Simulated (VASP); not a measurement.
A convergence study with VASP on CsPbCl3 (space group no. 221 when undisturbed): a few settings are varied, all else stays as given below, so the limit is that of these other settings. One atom is moved off its site, so that forces are finite.

```
CELL_PARAMETERS angstrom
      5.63805     0.00000     0.00000
      0.00000     5.63805     0.00000
      0.00000     0.00000     5.63805
ATOMIC_POSITIONS crystal
  Cs 0.00000 0.00000 0.00887
  Pb 0.50000 0.50000 0.50000
  Cl 0.50000 0.00000 0.50000
  Cl 0.00000 0.50000 0.50000
  Cl 0.50000 0.50000 0.00000
```

Calculation: PBE GGA, VASP's PBE PAW potentials (set 64) (plane waves; VASP 6.6.1). The last row used: 300 eV cut-off, 5×5×5 Γ-centred mesh, Fermi-Dirac smearing of 0.050 eV, potentials Cs_sv Pb_d Cl.

Unless said otherwise, spin-orbit coupling is left out, though it shifts the bands of the heavy elements here. Gaps are read on the run's mesh. The 5×5×5 Γ-centred mesh leaves out the point R, where cubic CsPbCl3 has its band edges, so the gaps below are well above the true PBE gap and show only how the value settles with EDIFF.

| setting | E (eV/atom) | pressure (GPa) | largest force (eV/Å) | gap on the mesh (eV) | irreducible k-points |
|---|---|---|---|---|---|
| EDIFF = 1E-01 | ___ | ___ | 0.011 | ___ | 18 |
| EDIFF = 1E-02 | -3.5060 | 1.00 | 0.011 | 2.991 | 18 |
| EDIFF = 1E-03 | -3.5061 | ___ | ___ | 3.002 | 18 |
| EDIFF = 1E-04 | -3.5061 | 0.92 | 0.013 | 3.002 | 18 |
| EDIFF = 1E-05 | -3.5061 | 0.89 | 0.013 | 3.002 | 18 |
| EDIFF = 1E-06 | -3.5061 | 0.90 | 0.013 | 3.002 | 18 |
| EDIFF = 1E-07 | -3.5061 | 0.91 | 0.013 | 3.002 | 18 |
| EDIFF = 1E-08 | -3.5061 | 0.91 | 0.013 | 3.002 | 18 |
| EDIFF = 1E-10 | -3.5061 | 0.91 | 0.013 | 3.002 | 18 |
| EDIFF = 1E-12 | -3.5061 | 0.91 | 0.013 | 3.002 | 18 |

**Question.** What belongs in the gaps?

**Answer.** 
- EDIFF = 1E-03, pressure (GPa): 0.96
- EDIFF = 1E-03, largest force (eV/Å): 0.012
- EDIFF = 1E-01, E (eV/atom): -3.5037
- EDIFF = 1E-01, pressure (GPa): 0.34
- EDIFF = 1E-01, gap on the mesh (eV): 2.955

Left out are rungs that failed or repeat a setting and relaxations that didn't move; long series are thinned to 24 rows.

The structure is a typed CsPbCl3 crystal (space group no. 221). The cell was not relaxed at this level, it is distorted from the ideal structure.
